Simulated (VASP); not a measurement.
# Hf2CO2 in VASP: single point with PBEsol+D3(BJ)

Aim: the single point of Hf2CO2 with PBEsol+D3(BJ).

All numbers are computed with VASP 6.6.1; they aren't measurements. Logs are shortened: lines on timing, memory, paths and dates and some standing lists are left out, and cuts for length are marked.

## Step 1: The cell of the first run

The cell holds a slab with vacuum, 5 atoms: a = 3.203 Å, b = 3.203 Å, c = 25.980 Å, α = 90.00°, β = 90.00°, γ = 120.00°.

## Step 2: Single point, PBEsol+D3(BJ)

Contents of INCAR:

```
SYSTEM = Hf2CO2
  PREC = Accurate
  ENCUT = 520
  EDIFF = 1E-6
  ISMEAR = 0
  SIGMA = 0.04
  LREAL = .False.
  LASPH = .True.
  NELM = 120
  ALGO = Normal
  ISIF = 2
  LWAVE = .False.
  LCHARG = .False.
  LDIPOL = .True.
  IDIPOL = 3
  DIPOL = 0.5 0.5 0.623
  GGA = PS
  IVDW = 12
  NBANDS = 26
  GGA_COMPAT = .False.
  NELMDL = -8
```

Contents of KPOINTS:

```
Automatic mesh
0
Gamma
  12 12 1
  0 0 0
```

Contents of POSCAR:

```
Hf2CO2
1.0
    3.2029782152      0.0000000000      0.0000000000
   -1.6014891076      2.7738605021      0.0000000000
    0.0000000000      0.0000000000     25.9800000000
O Hf C
2 2 1
Direct
    0.6666666667      0.3333333333      0.5342590039
    0.3333333333      0.6666666667      0.7124214300
    0.3333333333      0.6666666667      0.5705488309
    0.6666666667      0.3333333333      0.6759359913
    0.0000000000      0.0000000000      0.6232260079
```

Potentials or basis: VASP PAW PBE potentials, release 64 (O, Hf_pv, C).

The run is started by

```console
$ cat potpaw_PBE.64/O/POTCAR potpaw_PBE.64/Hf_pv/POTCAR potpaw_PBE.64/C/POTCAR > POTCAR
$ mpirun -np 1 vasp_std > vasp.out
```

OUTCAR:

```text
SYSTEM = Hf2CO2
   PREC = Accurate
   ENCUT = 520
   EDIFF = 1E-6
   ISMEAR = 0
   LREAL = .False.
   LASPH = .True.
   NELM = 120
   ISIF = 2
   GGA = PS
   IVDW = 12
   NELMDL = -8
 IVDW          = 12

 ion  position               nearest neighbor table
   1  0.667  0.333  0.534-   3 2.08   3 2.08   3 2.08
   2  0.333  0.667  0.712-   4 2.08   4 2.08   4 2.08
   3  0.333  0.667  0.571-   1 2.08   1 2.08   1 2.08   5 2.30   5 2.30   5 2.30   4 3.30   4 3.30
                             4 3.30
   4  0.667  0.333  0.676-   2 2.08   2 2.08   2 2.08   5 2.30   5 2.30   5 2.30   3 3.30   3 3.30
                             3 3.30
   5  0.000  0.000  0.623-   3 2.30   3 2.30   3 2.30   4 2.30   4 2.30   4 2.30

  LATTYP: Found a hexagonal cell.
 ALAT       =     3.2029782152
 C/A-ratio  =     8.1112009681

  Lattice vectors:

 A1 = (   3.2029782152,   0.0000000000,   0.0000000000)
 A2 = (  -1.6014891076,   2.7738605021,   0.0000000000)
 A3 = (   0.0000000000,   0.0000000000,  25.9800000000)

Analysis of symmetry for initial positions (statically):
=====================================================================
 Subroutine PRICEL returns:
 Original cell was already a primitive cell.

 Routine SETGRP: Setting up the symmetry group for a
 hexagonal supercell.

 Subroutine GETGRP returns: Found  6 space group operations
 (whereof  6 operations were pure point group operations)
 out of a pool of 24 trial point group operations.

The static configuration has the point symmetry C_3v.

Analysis of symmetry for dynamics (positions and initial velocities):
=====================================================================
 Subroutine PRICEL returns:
 Original cell was already a primitive cell.

 Routine SETGRP: Setting up the symmetry group for a
 hexagonal supercell.

 Subroutine GETGRP returns: Found  6 space group operations
 (whereof  6 operations were pure point group operations)
 out of a pool of 24 trial point group operations.

The dynamic configuration has the point symmetry C_3v.

 Subroutine INISYM returns: Found  6 space group operations
 (whereof  6 operations are pure point group operations),
 and found     1 'primitive' translations

----------------------------------------------------------------------------------------

                                     Primitive cell

  volume of cell :     230.8223

  direct lattice vectors                    reciprocal lattice vectors
     3.202978215  0.000000000  0.000000000     0.312209429  0.180254198  0.000000000
    -1.601489108  2.773860502  0.000000000     0.000000000  0.360508396  0.000000000
     0.000000000  0.000000000 25.980000000     0.000000000  0.000000000  0.038491147

  length of vectors
     3.202978215  3.202978215 25.980000000     0.360508396  0.360508396  0.038491147

  position of ions in fractional coordinates (direct lattice)
     0.666666667  0.333333333  0.534259004
     0.333333333  0.666666667  0.712421430
     0.333333333  0.666666667  0.570548831
     0.666666667  0.333333333  0.675935991
     0.000000000  0.000000000  0.623226008

  ion indices of the primitive-cell ions
   primitive index   ion index
                 1           1
                 2           2
                 3           3
                 4           4
                 5           5

----------------------------------------------------------------------------------------

 KPOINTS: Automatic mesh

Automatic generation of k-mesh.
 Grid dimensions read from file:
 generate k-points for:   12   12    1

 Generating k-lattice:

  Cartesian coordinates                     Fractional coordinates (reciprocal lattice)
     0.026017452  0.015021183  0.000000000     0.083333333  0.000000000  0.000000000
     0.000000000  0.030042366  0.000000000     0.000000000  0.083333333  0.000000000
     0.000000000  0.000000000  0.038491147     0.000000000  0.000000000  1.000000000

  Length of vectors
     0.030042366  0.030042366  0.038491147

  Shift w.r.t. Gamma in fractional coordinates (k-lattice)
     0.000000000  0.000000000  0.000000000

 Subroutine IBZKPT returns following result:
 ===========================================

 Found     19 irreducible k-points:

 Following reciprocal coordinates:
            Coordinates               Weight
  0.000000  0.000000  0.000000      1.000000
  0.083333 -0.000000  0.000000      6.000000
  0.166667 -0.000000  0.000000      6.000000
  0.250000  0.000000  0.000000      6.000000
  0.333333 -0.000000  0.000000      6.000000
  0.416667  0.000000  0.000000      6.000000
[... 11 lines left out ...]
  0.333333  0.250000  0.000000     12.000000
  0.333333  0.333333  0.000000      2.000000
   k-points           NKPTS =     19   k-points in BZ     NKDIM =     19   number of bands    NBANDS=     26
   number of dos      NEDOS =    301   number of ions     NIONS =      5
   total plane-waves  NPLWV = 112896
   dimension x,y,z NGX =    24 NGY =   24 NGZ =  196
   dimension x,y,z NGXF=    48 NGYF=   48 NGZF=  392
   ions per type =               2   2   1
   NGX,Y,Z   is equivalent  to a cutoff of  12.46, 12.46, 12.54 a.u.
   NGXF,Y,Z  is equivalent  to a cutoff of  24.91, 24.91, 25.08 a.u.
 SYSTEM =  Hf2CO2
   PREC   = accura    normal or accurate (medium, high low for compatibility)
   ISTART =      0    job   : 0-new  1-cont  2-samecut
   ICHARG =      2    charge: 1-file 2-atom 10-const
   ISPIN  =      1    spin polarized calculation?
   LNONCOLLINEAR =      F non collinear calculations
   LSORBIT =      F    spin-orbit coupling
   LASPH  =      T    aspherical Exc in radial PAW
   ENCUT  =  520.0 eV  38.22 Ry    6.18 a.u.   5.96  5.96 48.31*2*pi/ulx,y,z
   NELM   =    120;   NELMIN=  2; NELMDL= -8     # of ELM steps
   EDIFF  = 0.1E-05   stopping-criterion for ELM
   LREAL  =      F    real-space projection
   EDIFFG = 0.1E-04   stopping-criterion for IOM
   NSW    =      0    number of steps for IOM
   IBRION =     -1    ionic relax: 0-MD 1-quasi-New 2-CG
   NFREE  =      0    steps in history (QN), initial steepest desc. (CG)
   ISIF   =      2    stress and relaxation
   ISYM   =      2    0-nonsym 1-usesym 2-fastsym
   POTIM  = 0.5000    time-step for ionic-motion
   TEBEG  =    0.0;   TEEND  =   0.0 temperature during run
   PSTRESS=    0.0 pullay stress
   NELECT =      36.0000    total number of electrons
   NUPDOWN=      -1.0000    fix difference up-down
   EMIN   =  10.00;   EMAX   =-10.00  energy-range for DOS
   EFERMI =   0.00;   METHOD = LEGACY
   ISMEAR =     0;   SIGMA  =   0.04  broadening in eV -4-tet -1-fermi 0-gaus
   EFERMI_NEDOS =   21; number of points for ismear=-14 and -15
   IALGO  =     38    algorithm
   IMIX   =      4    mixing-type and parameters
     AMIX     =   0.40;   BMIX     =  1.00
     AMIX_MAG =   1.60;   BMIX_MAG =  1.00
  volume/ion in A,a.u.               =      46.16       311.53
  Fermi-wavevector in a.u.,A,eV,Ry     =   0.881217  1.665259 10.565525  0.776544
  Thomas-Fermi vector in A             =   2.001684
   LORBIT       =      0    0 simple, 1 ext, 2 COOP (PROOUT), +10 PAW based schemes
   GGA     = PS    functional components
   LHFCALC =     F    Hartree Fock is set to
   AEXX    =    0.0000 exact exchange contribution
   IVDW    =    12    specifies the selected vdW correction
   LEPSILON=     F    determine dielectric tensor
   LRPA    =     F    only Hartree local field effects (RPA)
 non-spin polarized calculation
 Gauss-broadening in eV      SIGMA  =   0.04
  energy-cutoff  :      520.00
  volume of cell :      230.82
 maximum number of plane-waves:      6300
 NGX is ok and might be reduce to    24
   NGX = 11   NGY = 11   NGZ = 97

 dipolmoment           0.000000      0.000000     -0.000001 electrons x Angstroem

 number of electron      36.0000007 magnetization

 dipolmoment           0.000000      0.000000      0.001935 electrons x Angstroem

 Free energy of the ion-electron system (eV)
  ---------------------------------------------------
  ext. energy  EPLUGINS =         0.00000000
  ---------------------------------------------------
  free energy    TOTEN  =       -52.94892974 eV

  energy without entropy =      -52.94892974  energy(sigma->0) =      -52.94892974

 E-fermi :  -2.5420     XC(G=0):  -3.4889

 val. band max:       -2.7542007599   @ k =   0.0000   0.0000   0.0000
 cond. band min:      -1.8874735835   @ k =   0.5000   0.0000   0.0000
 fundamental gap:      0.8667271763
 Fermi energy:        -2.5420422850

 k-point     1 :       0.0000    0.0000    0.0000
  band No.  band energies     occupation
      1     -33.3502      2.00000
      2     -33.0251      2.00000
      3     -32.7792      2.00000
      4     -32.7792      2.00000
      5     -32.7504      2.00000
      6     -32.7504      2.00000
[... 18 lines left out ...]
     25       1.8042      0.00000
     26       2.6326      0.00000

 k-point     2 :       0.0833   -0.0000    0.0000
  band No.  band energies     occupation
      1     -33.3339      2.00000
      2     -33.0328      2.00000
      3     -32.8256      2.00000
      4     -32.8088      2.00000
      5     -32.7928      2.00000
      6     -32.7591      2.00000
[... 18 lines left out ...]
     25       1.9128      0.00000
     26       2.7019      0.00000

 k-point     3 :       0.1667   -0.0000    0.0000
  band No.  band energies     occupation
      1     -33.2882      2.00000
      2     -33.0948      2.00000
      3     -32.9727      2.00000
      4     -32.8996      2.00000
      5     -32.8284      2.00000
      6     -32.7843      2.00000
[... 18 lines left out ...]
     25       2.4639      0.00000
     26       2.8244      0.00000

 k-point     4 :       0.2500    0.0000    0.0000
  band No.  band energies     occupation
      1     -33.2614      2.00000
      2     -33.2221      2.00000
      3     -33.1777      2.00000
      4     -32.9230      2.00000
      5     -32.8750      2.00000
      6     -32.8199      2.00000
[... 18 lines left out ...]
     25       3.0092      0.00000
     26       3.1659      0.00000

 k-point     5 :       0.3333   -0.0000    0.0000
  band No.  band energies     occupation
      1     -33.4478      2.00000
      2     -33.3737      2.00000
      3     -33.1483      2.00000
      4     -32.9242      2.00000
      5     -32.9203      2.00000
      6     -32.8561      2.00000
[... 18 lines left out ...]
     25       3.5975      0.00000
     26       4.0741      0.00000

 k-point     6 :       0.4167    0.0000    0.0000
  band No.  band energies     occupation
      1     -33.5848      2.00000
      2     -33.5099      2.00000
      3     -33.0862      2.00000
      4     -32.9528      2.00000
      5     -32.9289      2.00000
      6     -32.8828      2.00000
[... 282 lines left out ...]
 k-point    16 :       0.4167    0.1667    0.0000
  band No.  band energies     occupation
      1     -33.5649      2.00000
      2     -33.5035      2.00000
      3     -33.1028      2.00000
      4     -33.0424      2.00000
      5     -33.0102      2.00000
      6     -32.9332      2.00000
[... 18 lines left out ...]
     25       4.3507      0.00000
     26       5.9003      0.00000

 k-point    17 :       0.2500    0.2500    0.0000
  band No.  band energies     occupation
      1     -33.4657      2.00000
      2     -33.4537      2.00000
      3     -33.1211      2.00000
      4     -33.0591      2.00000
      5     -33.0568      2.00000
      6     -32.9211      2.00000
[... 18 lines left out ...]
     25       4.2173      0.00000
     26       5.1975      0.00000

 k-point    18 :       0.3333    0.2500    0.0000
  band No.  band energies     occupation
      1     -33.4872      2.00000
      2     -33.4550      2.00000
      3     -33.2062      2.00000
      4     -33.1226      2.00000
      5     -33.0104      2.00000
      6     -32.9409      2.00000
[... 18 lines left out ...]
     25       4.5527      0.00000
     26       5.5036      0.00000

 k-point    19 :       0.3333    0.3333    0.0000
  band No.  band energies     occupation
      1     -33.4354      2.00000
      2     -33.4283      2.00000
      3     -33.2898      2.00000
      4     -33.1844      2.00000
      5     -32.9724      2.00000
      6     -32.9692      2.00000
[... 18 lines left out ...]
     25       5.0506      0.00000
     26       5.0514      0.00000

------------------------ aborting loop because EDIFF is reached ----------------------------------------

 vacuum level on the upper side and lower side of the slab       (xc-potential included)        -0.031        -0.069

 Edisp (eV)   -0.84644

 E8    (eV) :    -0.5986

  FORCE on cell =-STRESS in cart. coord.  units (eV):
  Direction    XX          YY          ZZ          XY          YZ          ZX
  --------------------------------------------------------------------------------------
  -------------------------------------------------------------------------------------
  Total       1.11171     1.11171    -0.40305    -0.00000    -0.00000     0.00000
  in kB       7.71660     7.71660    -2.79763    -0.00000    -0.00000     0.00000
  external pressure =        4.21 kB  Pullay stress =        0.00 kB

 VOLUME and BASIS-vectors are now :
 -----------------------------------------------------------------------------
  energy-cutoff  :      520.00
  volume of cell :      230.82
      direct lattice vectors                 reciprocal lattice vectors
     3.202978215  0.000000000  0.000000000     0.312209429  0.180254198  0.000000000
    -1.601489108  2.773860502  0.000000000     0.000000000  0.360508396  0.000000000
     0.000000000  0.000000000 25.980000000     0.000000000  0.000000000  0.038491147

 POSITION                                       TOTAL-FORCE (eV/Angst)
 -----------------------------------------------------------------------------------
      1.60149      0.92462     13.88005        -0.000000     -0.000000      0.100553
     -0.00000      1.84924     18.50871        -0.000000      0.000000     -0.179475
     -0.00000      1.84924     14.82286        -0.000000     -0.000000     -0.080655
      1.60149      0.92462     17.56082         0.000000     -0.000000      0.142878
      0.00000      0.00000     16.19141         0.000000     -0.000000      0.016699
 -----------------------------------------------------------------------------------
    total drift:                                0.000000      0.000000      0.000487

  FREE ENERGIE OF THE ION-ELECTRON SYSTEM (eV)
  ---------------------------------------------------
  free  energy   TOTEN  =       -53.7953701509 eV

  energy  without entropy=      -53.7953701509  energy(sigma->0) =      -53.79537015

 vacuum level on the upper side and lower side of the slab         2.662         2.622
```

Wall time 5 min (1 thread of Intel Xeon 8481C, shared host); peak memory 0.4 GiB.

What came out:

| Item | Value |
| --- | --- |
| Free energy | -53.7954 eV |
| Largest force | 0.179 eV/Å |
| Band gap on the k mesh | 0.87 eV (least direct gap 1.97 eV) |
| Dispersion energy per atom | -0.169 eV |

Forces in eV/Å, atoms in the order of the input:
```
O    0.000  0.000  0.101
O    0.000  0.000 -0.179
Hf   0.000  0.000 -0.081
Hf   0.000  0.000  0.143
C    0.000  0.000  0.017
```

Levels at points of the mesh, in eV from the valence-band top:
```tsv
k point	band 16	band 17	band 18	band 19	band 20	band 21
(0.00, 0.00, 0.00)	-1.53	0.00	0.00	2.32	2.32	2.60
(0.50, 0.00, 0.00)	-3.25	-1.57	-1.11	0.87	3.53	5.03
```

Caveat: the PAW data sets were made with another functional, which shifts forces and pressure a little; spin-orbit coupling is left out, which moves the levels of the heavy elements.
